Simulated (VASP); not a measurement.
```
CELL_PARAMETERS angstrom
      7.10949     0.00000     0.00000
     -3.55475     6.15700     0.00000
      0.00000     0.00000    26.63118
ATOMIC_POSITIONS crystal
  Ba 0.66667 0.33333 0.30799
  Ba 0.33333 0.66667 0.37359
  Ba 0.00000 0.00000 0.41231
  Ba 0.66667 0.33333 0.46787
  Ba 0.33333 0.66667 0.53213
  Ba 0.00000 0.00000 0.58769
  Ba 0.66667 0.33333 0.62641
  Ba 0.33333 0.66667 0.69201
```

The numbers are results of PBE GGA, VASP's PBE PAW potentials (set 64) (plane waves; VASP 6.6.1), not measurements. Run with PREC = Normal, 400 eV cut-off, 5×5×1 Γ-centred mesh, first-order Methfessel-Paxton smearing of 0.10 eV, potentials Ba_sv.

### Question
What does the run give for the energy per atom (σ→0)?

### Answer

| Property | Result |
|---|---|
| energy per atom (σ→0) | -1.643 eV/atom |

The absolute energy has meaning only against runs of the same code, potentials and settings.

The cell is a thin slab with vacuum, built from Ba (bcc): (111) face.
